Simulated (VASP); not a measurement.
## 1T-PtS2 monolayer and its bilayer

Aim: relax 1T-PtS2 monolayer, place its levels against the vacuum, then find how two sheets stack and bind.

Calculated with VASP 6.6.1; PBE with D3(BJ); plane waves and PAW (Pt, S), in the first sound run; inputs show where later runs differ.

### Step 1. Set-up

The cell holds 3 atoms: 1 Pt and 2 S. Its edges and angles: a = 3.570 Å, b = 3.570 Å, c = 22.000 Å, α = 90.0°, β = 90.0°, γ = 120.0°. Vacuum lies along c.

As a file:

```xyz
3
Lattice="3.5700 0.0000 0.0000 -1.7850 3.0917 0.0000 0.0000 0.0000 22.0000" Properties=species:S:1:pos:R:3
Pt    0.0000    0.0000   11.0000
S     0.0000    2.0611    9.7000
S     1.7850    1.0306   12.3000
```

### Step 2. Relaxing the monolayer

The sheet's cell relaxes in its plane with the atoms, while the vacuum is kept.

Contents of INCAR:

```
SYSTEM = PtS2
PREC = Normal
ENCUT = 350
EDIFF = 1E-06
NELM = 120
ISMEAR = 0
SIGMA = 0.03
LREAL = .FALSE.
ALGO = Normal
GGA = PE
IVDW = 12
NBANDS = 17
LASPH = .TRUE.
LORBIT = 11
LWAVE = .FALSE.
LCHARG = .FALSE.
KPAR = 4
IBRION = 2
NSW = 50
ISIF = 3
EDIFFG = -0.015
POTIM = 0.4
IDIPOL = 3
LDIPOL = .TRUE.
DIPOL = 0.5 0.5 0.5
LATTICE_CONSTRAINTS = .TRUE. .TRUE. .FALSE.
```

Contents of POSCAR:

```
PtS2
1.0
    3.5700000000      0.0000000000      0.0000000000
   -1.7850000000      3.0917106915      0.0000000000
    0.0000000000      0.0000000000     22.0000000000
Pt S
1 2
Direct
    0.0000000000      0.0000000000      0.5000000000
    0.3333333333      0.6666666667      0.4409090909
    0.6666666667      0.3333333333      0.5590909091
```

Contents of KPOINTS:

```
Automatic mesh
0
Gamma
12 12 1
0 0 0
```

Potentials, in the order of the species: Pt and S (PBE family, release 64).

Run with:

```console
$ mpirun -np 4 vasp_std
```

The program printed:

```text
[banner, memory and clock lines left out]
running    4 mpi-ranks, on    1 nodes
 distrk:  each k-point on    1 cores,    4 groups
 distr:  one band on    1 cores,    1 groups

 POSCAR found type information on POSCAR PtS
 POSCAR found :  2 types and       3 ions
 LDA part: xc-table for (Slater+PW92), standard interpolation
 POSCAR, INCAR and KPOINTS ok, starting setup
 FFT: planning ... GRIDC
 FFT: planning ... GRID_SOFT
 FFT: planning ... GRID
 WAVECAR not read
 entering main loop
       N       E                     dE             d eps       ncg     rms          rms(c)
DAV:   1     0.145847235659E+03    0.14585E+03   -0.62676E+03   654   0.697E+02
DAV:   2    -0.232153734547E+01   -0.14817E+03   -0.14117E+03   979   0.160E+02
DAV:   3    -0.164812326110E+02   -0.14160E+02   -0.14063E+02   793   0.624E+01
DAV:   4    -0.167410134599E+02   -0.25978E+00   -0.25947E+00   880   0.988E+00
DAV:   5    -0.167465189947E+02   -0.55055E-02   -0.55048E-02   912   0.136E+00    0.158E+01
DAV:   6    -0.156942035380E+02    0.10523E+01   -0.74635E+00   735   0.255E+01    0.107E+01
DAV:   7    -0.154416004979E+02    0.25260E+00   -0.19890E+00   718   0.141E+01    0.437E+00
DAV:   8    -0.154008579061E+02    0.40743E-01   -0.13412E-01   873   0.319E+00    0.100E+00
DAV:   9    -0.153947633577E+02    0.60945E-02   -0.27405E-02   801   0.151E+00    0.267E-01
DAV:  10    -0.153951045207E+02   -0.34116E-03   -0.23913E-03   901   0.324E-01    0.226E-01
DAV:  11    -0.153953172513E+02   -0.21273E-03   -0.56511E-04   814   0.221E-01    0.142E-01
DAV:  12    -0.153952901472E+02    0.27104E-04   -0.25859E-04   804   0.157E-01    0.136E-01
DAV:  13    -0.153952621074E+02    0.28040E-04   -0.51788E-05   898   0.399E-02    0.590E-02
DAV:  14    -0.153952597276E+02    0.23798E-05   -0.82664E-06   890   0.146E-02    0.316E-02
DAV:  15    -0.153952607807E+02   -0.10532E-05   -0.81631E-07   539   0.678E-03    0.236E-02
DAV:  16    -0.153952638371E+02   -0.30564E-05   -0.93158E-06   743   0.142E-02    0.550E-03
DAV:  17    -0.153952648013E+02   -0.96421E-06   -0.25189E-07   689   0.297E-03
   1 F= -.16201284E+02 E0= -.16201284E+02  d E =-.162013E+02
 curvature:   0.00 expect dE= 0.000E+00 dE for cont linesearch  0.000E+00
 trial: gam= 0.00000 g(F)=  0.642E-01 g(S)=  0.160E+00 ort = 0.000E+00 (trialstep = 0.100E+01)
 search vector abs. value=  0.224E+00
 bond charge predicted
       N       E                     dE             d eps       ncg     rms          rms(c)
DAV:   1    -0.158716674341E+02   -0.47640E+00   -0.19589E+01   713   0.324E+01    0.646E+00
DAV:   2    -0.154636935026E+02    0.40797E+00   -0.18640E+00   803   0.125E+01    0.322E+00
DAV:   3    -0.153802448429E+02    0.83449E-01   -0.17996E-01   795   0.370E+00    0.124E+00
DAV:   4    -0.153657622986E+02    0.14483E-01   -0.92977E-02   827   0.210E+00    0.573E-01
DAV:   5    -0.153658711155E+02   -0.10882E-03   -0.21351E-03   817   0.325E-01    0.382E-01
DAV:   6    -0.153661084825E+02   -0.23737E-03   -0.12198E-03   773   0.240E-01    0.122E-01
DAV:   7    -0.153661040203E+02    0.44623E-05   -0.18797E-04   846   0.138E-01    0.246E-02
DAV:   8    -0.153661075184E+02   -0.34981E-05   -0.37487E-05   816   0.397E-02    0.235E-02
DAV:   9    -0.153661092999E+02   -0.17816E-05   -0.44191E-06   894   0.128E-02    0.103E-02
DAV:  10    -0.153661089053E+02    0.39458E-06   -0.13460E-06   663   0.632E-03
   2 F= -.16234458E+02 E0= -.16234458E+02  d E =-.331739E-01
[...]
3 F= -.16270535E+02 E0= -.16270535E+02  d E =-.692510E-01
[...]
4 F= -.16275114E+02 E0= -.16275114E+02  d E =-.457873E-02
 ZBRENT: can't locate minimum, use default step
 trial-energy change:   -0.004579  1 .order   -0.004581   -0.005218   -0.003944
 step:   3.6748(harm=  3.7624)  dis= 0.03571  next Energy=   -16.281219 (dE=-0.107E-01)
 bond charge predicted
       N       E                     dE             d eps       ncg     rms          rms(c)
DAV:   1    -0.154665715492E+02   -0.31202E-01   -0.18133E+00   652   0.845E+00    0.118E+00
DAV:   2    -0.154524500776E+02    0.14121E-01   -0.13619E-01   777   0.298E+00    0.662E-01
DAV:   3    -0.154502395837E+02    0.22105E-02   -0.60904E-03   816   0.590E-01    0.318E-01
DAV:   4    -0.154491355954E+02    0.11040E-02   -0.55281E-03   816   0.429E-01    0.137E-01
DAV:   5    -0.154491400838E+02   -0.44885E-05   -0.10865E-04   821   0.718E-02    0.102E-01
DAV:   6    -0.154491345018E+02    0.55821E-05   -0.66016E-05   792   0.470E-02    0.161E-02
DAV:   7    -0.154491354701E+02   -0.96835E-06   -0.48844E-06   848   0.135E-02
   5 F= -.16281138E+02 E0= -.16281138E+02  d E =-.106029E-01
 curvature:  -1.92 expect dE=-0.352E-04 dE for cont linesearch -0.316E-05
 trial: gam=-0.02098 g(F)=  0.192E-06 g(S)=  0.181E-04 ort = 0.978E-04 (trialstep = 0.147E+01)
 search vector abs. value=  0.168E-04
 reached required accuracy - stopping structural energy minimisation
```

Wall time 29 s (4 MPI ranks of AMD EPYC 7R43, shared host); peak memory 0.68 GiB.

Lines that name or quote the potential files are left out of all logs, and their timing lines are given in words.

OUTCAR, selected parts (step 2):

```text
ion  position               nearest neighbor table
   1  0.000  0.000  0.500-   2 2.44   3 2.44   2 2.44   3 2.44   3 2.44   2 2.44
   2  0.333  0.667  0.441-   1 2.44   1 2.44   1 2.44
   3  0.667  0.333  0.559-   1 2.44   1 2.44   1 2.44

  LATTYP: Found a hexagonal cell.
 ALAT       =     3.5700000000
 C/A-ratio  =     6.1624649860

 Subroutine GETGRP returns: Found 12 space group operations
 (whereof 12 operations were pure point group operations)

The static configuration has the point symmetry D_3d.

 Found     19 irreducible k-points:

   k-points           NKPTS =     19   k-points in BZ     NKDIM =     19   number of bands    NBANDS=     17

   dimension x,y,z NGX =    16 NGY =   16 NGZ =  108
   dimension x,y,z NGXF=    32 NGYF=   32 NGZF=  216

   ENCUT  =  350.0 eV  25.72 Ry    5.07 a.u.   5.45  5.45 33.56*2*pi/ulx,y,z

   NELECT =      22.0000    total number of electrons

 k-points in reciprocal lattice and weights: Automatic mesh
   0.00000000  0.00000000  0.00000000       0.007
   0.08333333  0.00000000  0.00000000       0.042
   0.16666667  0.00000000  0.00000000       0.042
   0.25000000  0.00000000  0.00000000       0.042
   0.33333333  0.00000000  0.00000000       0.042
   0.41666667  0.00000000  0.00000000       0.042
   0.50000000  0.00000000  0.00000000       0.021
   0.08333333  0.08333333  0.00000000       0.042
   0.16666667  0.08333333  0.00000000       0.083
[...]
0.33333333  0.25000000  0.00000000       0.083
   0.33333333  0.33333333  0.00000000       0.014

 Edisp (eV)   -0.83974

 dipolmoment           0.000000      0.000000      0.000000 electrons x Angstroem

 average (electrostatic) potential at core
       1 -77.7117       2 -94.6962       3 -94.6962

 E-fermi :  -3.3761

 k-point     1 :       0.0000    0.0000    0.0000
  band No.  band energies     occupation
    ...
      7      -6.4003      2.00000
      8      -4.3503      2.00000
      9      -4.2288      2.00000
     10      -3.7367      2.00000
     11      -3.7367      2.00000
     12      -0.2486      0.00000
     13      -0.2486      0.00000
     14       1.9446      0.00000
     15       2.3176      0.00000
     16       2.7844      0.00000
    ...

 k-point     2 :       0.0833    0.0000    0.0000
  band No.  band energies     occupation
    ...
      7      -6.4725      2.00000
      8      -4.7239      2.00000
      9      -4.0938      2.00000
     10      -3.6922      2.00000
     11      -3.5834      2.00000
     12      -0.6795      0.00000
     13      -0.3672      0.00000
     14       2.1486      0.00000
     15       2.4930      0.00000
     16       2.9589      0.00000
    ...

 k-point     3 :       0.1667    0.0000    0.0000
  band No.  band energies     occupation
    ...
      7      -6.6159      2.00000
      8      -5.2478      2.00000
      9      -3.8259      2.00000
     10      -3.6671      2.00000
     11      -3.5260      2.00000
     12      -1.4280      0.00000
     13      -0.5887      0.00000
     14       2.6274      0.00000
     15       2.8437      0.00000
     16       3.3305      0.00000
    ...

 Edisp (eV)   -0.83200

  Total       0.02656     0.02656    -0.09312     0.00000     0.00000    -0.00000
  in kB       0.17891     0.17891    -0.62734     0.00000     0.00000    -0.00000
  external pressure =       -0.09 kB  Pullay stress =        0.00 kB

  energy-cutoff  :      350.00
  volume of cell :      237.83
      direct lattice vectors                 reciprocal lattice vectors
     3.533116205 -0.000000000  0.000000000     0.283036261  0.163411061  0.000000000
    -1.766558103  3.059768388  0.000000000     0.000000000  0.326822123  0.000000000
     0.000000000  0.000000000 22.000000000     0.000000000  0.000000000  0.045454545

 POSITION                                       TOTAL-FORCE (eV/Angst)
 -----------------------------------------------------------------------------------
      0.00000      0.00000     11.00000         0.000000      0.000000     -0.000000
     -0.00000      2.03985      9.75660         0.000000      0.000000     -0.001576
      1.76656      1.01992     12.24340        -0.000000      0.000000      0.001576
 -----------------------------------------------------------------------------------
    total drift:                               -0.000000      0.000000      0.000000

  FREE ENERGIE OF THE ION-ELECTRON SYSTEM (eV)
  ---------------------------------------------------
  free  energy   TOTEN  =       -16.2811380125 eV

  energy  without entropy=      -16.2811380125  energy(sigma->0) =      -16.28113801

 reached required accuracy - stopping structural energy minimisation

 vacuum level on the upper side and lower side of the slab         2.491         2.491

 total charge
# of ion       s       p       d       tot
------------------------------------------
    1        0.696   0.787   7.971   9.454
    2        1.359   2.281   0.000   3.640
    3        1.359   2.281   0.000   3.640
--------------------------------------------------
tot          3.413   5.349   7.971  16.733

[... 3 further parts left out ...]
```

CONTCAR:

```
PtS2
   1.00000000000000
     3.5331162050248635   -0.0000000000000000    0.0000000000000000
    -1.7665581025124317    3.0597683880638913    0.0000000000000000
     0.0000000000000000    0.0000000000000000   22.0000000000000000
  Pt              S
     1     2
Direct
     0.0000000000000000    0.0000000000000000    0.5000000000000000
     0.3333333332999970    0.6666666667000030    0.4434817368544144
     0.6666666667000030    0.3333333332999970    0.5565182631455856
```

The gap is read on the k-mesh alone, so it is an upper bound where the band edges lie off the mesh. The run keeps the 12 symmetry operations of its start, so it cannot find a distortion of lower symmetry.

The steps of the relaxation:

```tsv
step	energy less that of the first step (eV)	largest force (eV/Å)	pressure (GPa)	volume (Å³)
1	0.0000	0.9118	-1.64	242.82
2	-0.0332	0.3278	1.31	227.49
3	-0.0693	0.2320	-0.04	233.66
4	-0.0738	0.1741	-0.03	234.70
5	-0.0799	0.0016	-0.01	237.83
```

```tsv
cell as run	before	after	change
a (Å)	3.570	3.533	-1.0 %
b (Å)	3.570	3.533	-1.0 %
```

The atoms that moved most (Å, along periodic axes as changes of fractional coordinates times the final cell, across vacuum about the mean position):

```tsv
atom	dx	dy	dz	length
S2	0.000	0.000	0.057	0.057
S3	0.000	0.000	-0.057	0.057
```

Final coordinates:

```xyz
3
Lattice="3.5331 0.0000 0.0000 -1.7666 3.0598 0.0000 0.0000 0.0000 22.0000" Properties=species:S:1:pos:R:3
Pt    0.0000    0.0000   11.0000
S     0.0000    2.0398    9.7566
S     1.7666    1.0199   12.2434
```

Numbers from this step:

- electronic cycles: 52
- electrons: 22
- free energy (TOTEN): -16.28 eV
- Fermi energy: -3.376 eV
- metallic: no
- dipole moment: 0, 0, 0 e·Å
- gap on the k-mesh: 1.836 eV
- least direct gap on the k-mesh: 1.987 eV

The run ended after 5 ionic steps, 0.080 eV below its first step, once forces and stress met EDIFFG = -0.015.

### Step 3. A second relaxation

The plane waves were chosen for the start cell, so the relaxation is repeated from its end.

Changes to INCAR since step 2:

```diff
@@ -18,3 +18,3 @@
 IBRION = 2
-NSW = 50
+NSW = 30
 ISIF = 3
```

Contents of POSCAR:

```
PtS2
1.0
    3.5331162050      0.0000000000      0.0000000000
   -1.7665581025      3.0597683881      0.0000000000
    0.0000000000      0.0000000000     22.0000000000
Pt S
1 2
Direct
    0.0000000000      0.0000000000      0.5000000000
    0.3333333333      0.6666666667      0.4434817369
    0.6666666667      0.3333333333      0.5565182631
```

KPOINTS is that of step 2.

Run with:

```console
$ mpirun -np 4 vasp_std
```

The program printed:

```text
[... set-up lines as in an earlier step ...]
 entering main loop
       N       E                     dE             d eps       ncg     rms          rms(c)
DAV:   1     0.148123504440E+03    0.14812E+03   -0.63533E+03   654   0.703E+02
DAV:   2    -0.189343938104E+01   -0.15002E+03   -0.14228E+03   923   0.164E+02
DAV:   3    -0.165544653080E+02   -0.14661E+02   -0.14552E+02   841   0.634E+01
DAV:   4    -0.168145337369E+02   -0.26007E+00   -0.25971E+00   864   0.978E+00
DAV:   5    -0.168201412778E+02   -0.56075E-02   -0.56038E-02   945   0.136E+00    0.177E+01
DAV:   6    -0.156820765903E+02    0.11381E+01   -0.74325E+00   719   0.252E+01    0.114E+01
DAV:   7    -0.155111294890E+02    0.17095E+00   -0.19905E+00   690   0.140E+01    0.458E+00
DAV:   8    -0.154518132507E+02    0.59316E-01   -0.14011E-01   864   0.369E+00    0.988E-01
DAV:   9    -0.154468121969E+02    0.50011E-02   -0.31918E-02   811   0.156E+00    0.263E-01
DAV:  10    -0.154470854053E+02   -0.27321E-03   -0.21296E-03   818   0.318E-01    0.286E-01
DAV:  11    -0.154470939972E+02   -0.85919E-05   -0.71061E-05   824   0.715E-02    0.267E-01
DAV:  12    -0.154471381383E+02   -0.44141E-04   -0.13802E-04   825   0.582E-02    0.365E-01
DAV:  13    -0.154478071548E+02   -0.66902E-03   -0.36447E-03   812   0.294E-01    0.598E-01
DAV:  14    -0.154473892050E+02    0.41795E-03   -0.70221E-04   765   0.140E-01    0.251E-01
DAV:  15    -0.154473414548E+02    0.47750E-04   -0.69652E-05   875   0.429E-02    0.160E-01
DAV:  16    -0.154473211943E+02    0.20261E-04   -0.43995E-05   871   0.321E-02    0.719E-02
DAV:  17    -0.154473242753E+02   -0.30811E-05   -0.18145E-05   796   0.212E-02    0.178E-02
DAV:  18    -0.154473274143E+02   -0.31390E-05   -0.19522E-06   683   0.750E-03    0.214E-03
DAV:  19    -0.154473297058E+02   -0.22915E-05   -0.48910E-07   637   0.414E-03    0.742E-03
DAV:  20    -0.154473309376E+02   -0.12318E-05   -0.13588E-07   658   0.221E-03    0.242E-03
DAV:  21    -0.154473314645E+02   -0.52695E-06   -0.23769E-07   656   0.258E-03
   1 F= -.16279334E+02 E0= -.16279334E+02  d E =-.162793E+02
 curvature:   0.00 expect dE= 0.000E+00 dE for cont linesearch  0.000E+00
 trial: gam= 0.00000 g(F)=  0.214E-06 g(S)=  0.727E-05 ort = 0.000E+00 (trialstep = 0.100E+01)
 search vector abs. value=  0.748E-05
 reached required accuracy - stopping structural energy minimisation
```

Run time: 12 s. Hardware: 4 MPI ranks; peak memory 0.68 GiB; 46 s of CPU time.

OUTCAR, selected parts (step 3):

```text
  LATTYP: Found a hexagonal cell.
 ALAT       =     3.5331162050
 C/A-ratio  =     6.2267977399

The static configuration has the point symmetry D_3d.

 Found     19 irreducible k-points:

   ENCUT  =  350.0 eV  25.72 Ry    5.07 a.u.   5.39  5.39 33.56*2*pi/ulx,y,z

   NELECT =      22.0000    total number of electrons

 E-fermi :  -3.3837

 k-point     1 :       0.0000    0.0000    0.0000
  band No.  band energies     occupation
    ...
      7      -6.4066      2.00000
      8      -4.3565      2.00000
      9      -4.2347      2.00000
     10      -3.7431      2.00000
     11      -3.7431      2.00000
     12      -0.2548      0.00000
     13      -0.2548      0.00000
     14       1.9208      0.00000
     15       2.2887      0.00000
     16       2.7585      0.00000
    ...

 k-point     2 :       0.0833    0.0000    0.0000
  band No.  band energies     occupation
    ...
      7      -6.4787      2.00000
      8      -4.7302      2.00000
      9      -4.0998      2.00000
     10      -3.6985      2.00000
     11      -3.5896      2.00000
     12      -0.6856      0.00000
     13      -0.3733      0.00000
     14       2.1219      0.00000
     15       2.4554      0.00000
     16       2.9774      0.00000
    ...

 Edisp (eV)   -0.83200

  Total       0.01681     0.01681    -0.08741    -0.00000     0.00000    -0.00000
  in kB       0.11321     0.11321    -0.58886    -0.00000     0.00000    -0.00000
  external pressure =       -0.12 kB  Pullay stress =        0.00 kB

  energy-cutoff  :      350.00
  volume of cell :      237.83
      direct lattice vectors                 reciprocal lattice vectors
     3.533116205  0.000000000  0.000000000     0.283036261  0.163411061  0.000000000
    -1.766558102  3.059768388  0.000000000     0.000000000  0.326822123  0.000000000
     0.000000000  0.000000000 22.000000000     0.000000000  0.000000000  0.045454545

 POSITION                                       TOTAL-FORCE (eV/Angst)
 -----------------------------------------------------------------------------------
      0.00000      0.00000     11.00000         0.000000      0.000000      0.000000
     -0.00000      2.03985      9.75660        -0.000000      0.000000     -0.001667
      1.76656      1.01992     12.24340         0.000000      0.000000      0.001667
 -----------------------------------------------------------------------------------
    total drift:                                0.000000      0.000000     -0.000000

  FREE ENERGIE OF THE ION-ELECTRON SYSTEM (eV)
  ---------------------------------------------------
  free  energy   TOTEN  =       -16.2793340070 eV

  energy  without entropy=      -16.2793340070  energy(sigma->0) =      -16.27933401

 vacuum level on the upper side and lower side of the slab         2.560         2.560

 total charge
# of ion       s       p       d       tot
------------------------------------------
    1        0.696   0.787   7.971   9.453
    2        1.359   2.281   0.000   3.640
    3        1.359   2.281   0.000   3.640
--------------------------------------------------
tot          3.413   5.349   7.971  16.733

[... 6 parts as in an earlier step ...]

[... 6 further parts left out ...]
```

CONTCAR:

```
PtS2
   1.00000000000000
     3.5331162049999998    0.0000000000000000    0.0000000000000000
    -1.7665581024999999    3.0597683881000002    0.0000000000000000
     0.0000000000000000    0.0000000000000000   22.0000000000000000
  Pt              S
     1     2
Direct
     0.0000000000000000    0.0000000000000000    0.5000000000000000
     0.3333333332999970    0.6666666667000030    0.4434817368999973
     0.6666666667000030    0.3333333332999970    0.5565182631000027
```

Little changed from the start: no atom moved by 0.005 Å and no cell edge by 0.1 %.

Numbers from this step:

```yaml
electronic_cycles: 21
fermi_energy: -3.384 eV
least_direct_gap_on_the_k_mesh: 1.988 eV
```

The start already met the threshold, so nothing moved.

(Continued in part 2 of 5.)

[Lines on the potential files, build, host, timing and source positions are cut from VASP's logs without a mark.]

[Logs are printed without paths, hosts, clocks, repeated set-up lines and the standing remarks that a program may print on its own settings, such as how far it seeks lower states.]

[Hosts, paths, dates, database ids (printed as entryN), source tags and the programs' standing remarks are cut or masked in the printed files.]

[Runs that stopped without an error message from VASP are left out.]

[In band tables of VASP the shares of atoms and orbitals are scaled to a sum of 1 inside the atoms' spheres.]
